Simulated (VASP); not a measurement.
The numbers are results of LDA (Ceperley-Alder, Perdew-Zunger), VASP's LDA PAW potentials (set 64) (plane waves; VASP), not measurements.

Input for VASP

**INCAR**
```
# general
SYSTEM  = TaS2
PREC    = Accurate
ENCUT   = 300   # plane-wave cut-off (eV)
LREAL   = .FALSE.
LASPH   = .TRUE.   # aspherical one-centre terms

# electronic loop
EDIFF   = 1E-6   # SCF stop (eV)
NELM    = 100   # most electronic steps
ALGO    = Normal
LMAXMIX = 6   # l cut-off of mixed one-centre charges

# smearing
ISMEAR  = 0   # Gaussian
SIGMA   = 0.05

# ions
ISIF    = 2

# output
LWAVE   = .FALSE.
LCHARG  = .FALSE.
```

File POSCAR:
```
TaS2
1
    3.6697350000     0.0000000000     0.0000000000
   -1.8348670000     3.1780840000     0.0000000000
    0.0000000000     0.0000000000    16.9203150000
Ta S
1 2
Direct
  0.0000000000   0.0000000000   0.5000000000
  0.3333330000   0.6666670000   0.5862960000
  0.6666670000   0.3333330000   0.4137040000
```

File KPOINTS:
```
Regular mesh
0
gamma
 5 5 1
0 0 0
```

POTCAR, in this order: Ta_pv S (LDA.64 set). Program: vasp_std.

Output

**OUTCAR**
```
 ion  position               nearest neighbor table
   1  0.000  0.000  0.500-   2 2.57   3 2.57   2 2.57   3 2.57   3 2.57   2 2.57
   2  0.333  0.667  0.586-   1 2.57   1 2.57   1 2.57
   3  0.667  0.333  0.414-   1 2.57   1 2.57   1 2.57
  LATTYP: Found a hexagonal cell.
 ALAT       =     3.6697350000
 C/A-ratio  =     4.6107729850
 Subroutine PRICEL returns:
 Original cell was already a primitive cell.
 Subroutine GETGRP returns: Found 12 space group operations
The static configuration has the point symmetry D_3d.
The dynamic configuration has the point symmetry D_3d.
 Subroutine INISYM returns: Found 12 space group operations
 Subroutine IBZKPT returns following result:
 Found      5 irreducible k-points:

 Following reciprocal coordinates:
            Coordinates               Weight
  0.000000  0.000000  0.000000      1.000000
  0.200000 -0.000000  0.000000      6.000000
  0.400000 -0.000000  0.000000      6.000000
  0.200000  0.200000  0.000000      6.000000
  0.400000  0.200000  0.000000      6.000000
   k-points           NKPTS =      5   k-points in BZ     NKDIM =      5   number of bands    NBANDS=     15
   number of dos      NEDOS =    301   number of ions     NIONS =      3
   total plane-waves  NPLWV =  55296
   dimension x,y,z NGX =    24 NGY =   24 NGZ =   96
   dimension x,y,z NGXF=    48 NGYF=   48 NGZF=  192
   ions per type =               1   2
   PREC   = accura    normal or accurate (medium, high low for compatibility)
   ISTART =      0    job   : 0-new  1-cont  2-samecut
   ICHARG =      2    charge: 1-file 2-atom 10-const
   ISPIN  =      1    spin polarized calculation?
   LNONCOLLINEAR =      F non collinear calculations
   LSORBIT =      F    spin-orbit coupling
   INIWAV =      1    electr: 0-lowe 1-rand  2-diag
   ENCUT  =  300.0 eV  22.05 Ry    4.70 a.u.   5.18  5.18 23.90*2*pi/ulx,y,z
   NELM   =    100;   NELMIN=  2; NELMDL= -5     # of ELM steps
   EDIFF  = 0.1E-05   stopping-criterion for ELM
   LREAL  =      F    real-space projection
...
```

File OSZICAR:
```
       N       E                     dE             d eps       ncg     rms          rms(c)
DAV:   1     0.999897838160E+02    0.99990E+02   -0.86334E+03   190   0.758E+02
DAV:   2    -0.157965487733E+02   -0.11579E+03   -0.11504E+03   200   0.195E+02
DAV:   3    -0.265116766363E+02   -0.10715E+02   -0.10526E+02   220   0.602E+01
DAV:   4    -0.266974250268E+02   -0.18575E+00   -0.18528E+00   185   0.879E+00
DAV:   5    -0.267036155516E+02   -0.61905E-02   -0.61171E-02   221   0.146E+00    0.153E+01
DAV:   6    -0.246600477832E+02    0.20436E+01   -0.11350E+01   178   0.192E+01    0.858E+00
DAV:   7    -0.245550595338E+02    0.10499E+00   -0.77809E-01   178   0.513E+00    0.294E+00
DAV:   8    -0.245333797600E+02    0.21680E-01   -0.97150E-02   206   0.208E+00    0.460E-01
DAV:   9    -0.245318410781E+02    0.15387E-02   -0.48340E-03   237   0.504E-01    0.242E-01
DAV:  10    -0.245313114053E+02    0.52967E-03   -0.21314E-03   201   0.315E-01    0.109E-01
DAV:  11    -0.245313365732E+02   -0.25168E-04   -0.30772E-04   237   0.954E-02    0.443E-02
DAV:  12    -0.245314123874E+02   -0.75814E-04   -0.17389E-04   215   0.656E-02    0.360E-02
DAV:  13    -0.245315008470E+02   -0.88460E-04   -0.11292E-04   222   0.614E-02    0.159E-02
DAV:  14    -0.245316155754E+02   -0.11473E-03   -0.72553E-05   193   0.370E-02    0.113E-02
DAV:  15    -0.245316561139E+02   -0.40539E-04   -0.10726E-05   199   0.148E-02    0.543E-03
DAV:  16    -0.245316947051E+02   -0.38591E-04   -0.44984E-06   184   0.788E-03    0.854E-03
DAV:  17    -0.245317129451E+02   -0.18240E-04   -0.75930E-07   159   0.401E-03    0.272E-03
DAV:  18    -0.245317301096E+02   -0.17164E-04   -0.10184E-06   152   0.496E-03    0.120E-03
DAV:  19    -0.245317361116E+02   -0.60019E-05   -0.28610E-07   152   0.189E-03    0.471E-04
DAV:  20    -0.245317398083E+02   -0.36967E-05   -0.24949E-07   152   0.172E-03    0.280E-04
DAV:  21    -0.245317402102E+02   -0.40196E-06   -0.13388E-08   131   0.547E-04
   1 F= -.24531740E+02 E0= -.24529292E+02  d E =-.489740E-02
```

File OUTCAR:
```
------------------------ aborting loop because EDIFF is reached ----------------------------------------
  FORCE on cell =-STRESS in cart. coord.  units (eV):
  Direction    XX          YY          ZZ          XY          YZ          ZX
  --------------------------------------------------------------------------------------
  Total       -8.4851975     -8.4851989     -3.7805776     -0.0000013      0.0000000      0.0000000
  in kB      -68.8912422    -68.8912537    -30.6944753     -0.0000108      0.0000000      0.0000000
  external PRESSURE =     -56.1589904 kB  Pullay stress =       0.0000000 kB
  volume of cell :      197.34
      direct lattice vectors                 reciprocal lattice vectors
     3.669735000  0.000000000  0.000000000     0.272499240  0.157327454  0.000000000
    -1.834867000  3.178084000  0.000000000     0.000000000  0.314654993  0.000000000
     0.000000000  0.000000000 16.920315000     0.000000000  0.000000000  0.059100555
  FREE ENERGIE OF THE ION-ELECTRON SYSTEM (eV)
  ---------------------------------------------------
  free  energy   TOTEN  =       -24.5317402102 eV

  energy  without entropy=      -24.5268428113  energy(sigma->0) =      -24.52929151
```
(Selected blocks of OUTCAR.)

At this cut-off the stress carries a Pulay error, which pulls relaxed volumes low. The cell holds a wide vacuum, so values per volume refer to the whole cell.

The cell is a sheet with vacuum, built from a generated structure.
